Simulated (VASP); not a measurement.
Given:

```
CELL_PARAMETERS angstrom
      0.00000     2.31691     2.22100
      2.25079     0.00000     2.22100
      2.25079     2.31691     0.00000
ATOMIC_POSITIONS crystal
  Hf 0.00000 0.00000 0.00000
  N  0.47828 0.52172 0.52172
```

The numbers are results of PBE GGA, VASP's PBE PAW potentials (set 64) (plane waves; VASP), not measurements. Run with 520 eV cut-off, 13×13×13 Γ-centred mesh, first-order Methfessel-Paxton smearing of 0.10 eV, potentials Hf_pv N.

Problem. Which forces act on the atoms, in eV/Å?

Solution. 
```csv
atom,Fx,Fy,Fz
Hf1,1.199,0.000,0.000
N2,-1.199,0.000,0.000
```

Problem. Give the stress tensor in GPa (positive for a compressed cell).

Solution. 
```
 8.48   0.00   0.00
 0.00  -8.32   0.00
 0.00   0.00  11.59
```
The pressure is its mean diagonal, 3.92 GPa.

The compound is HfN in the rock salt structure. The cell was not relaxed at this level, atoms are displaced from their ideal sites. The electron count is odd and the run is not spin-polarised, which forces a metal.
